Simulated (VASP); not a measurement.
Band gaps of BAs (zinc blende) from VASP (PAW), without and with spin-orbit coupling. Semilocal levels are at their own relaxed cell, hybrids and mBJ at PBE's; 0.00 means no gap at that level. mBJ is a potential without an energy functional, so only the levels count.

The cell of the mBJ (TB09) run:

```
AsB
1.0
    0.00000     2.40822     2.40822
    2.40822     0.00000     2.40822
    2.40822     2.40822     0.00000
B As
1 1
Direct
  0.00000   0.00000   0.00000
  0.25000   0.25000   0.25000
```

```json
[
 {"level": "mBJ (TB09)", "gap without SOC (eV)": "1.79", "gap with SOC (eV)": "…", "shift (eV)": "…"},
 {"level": "HSE06", "gap without SOC (eV)": "1.87", "gap with SOC (eV)": "…", "shift (eV)": "…"}
]
```

### Question
Complete the blanks.

### Answer

- HSE06, gap with SOC (eV): 1.80
- HSE06, shift (eV): -0.07
- mBJ (TB09), gap with SOC (eV): 1.72
- mBJ (TB09), shift (eV): -0.07

Only levels that ran to the end are used. Left out are those held back, those with too coarse a band path, GW runs whose mesh misses a band edge, hybrids' fits of cells that aren't cubic and levels without matching references; a question may draw on a part of the rest.

The compound is BAs in the zinc blende structure.
